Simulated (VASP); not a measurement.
A periodic (110) film of GaN (zinc blende; a bulk cell without vacuum), strained along the cubic axis in its plane with the other in-plane axis held at its unstrained length, normal axis and ions relaxed with PBEsol. Gaps from mBJ in VASP (PAW), over mesh and path in the film cell's folded zone.

| strain (%) | gap (eV) |
|---|---|
| -2 | 2.908 |
| -1 | 2.911 |
| +1 | 2.842 |

### Question
Take the line through the rows at -1 and +1 % and predict the gap at +2 %.

### Answer
The slope is -0.034 eV per cent, which gives 2.877 + (-0.034)(+2) = 2.81 eV. The run gave 2.77 eV, which is below the line. A line across zero strain misleads here: strain of either sign splits the degenerate top of the valence band, so the slope of the gap changes at zero. The table shows it, with a nearly flat gap under compression and a falling one under tension.

Runs of the series that failed, ran out of time, didn't relax or are held back are left out.

The compound is GaN in the zinc blende structure, a metastable form; wurtzite is the usual one.
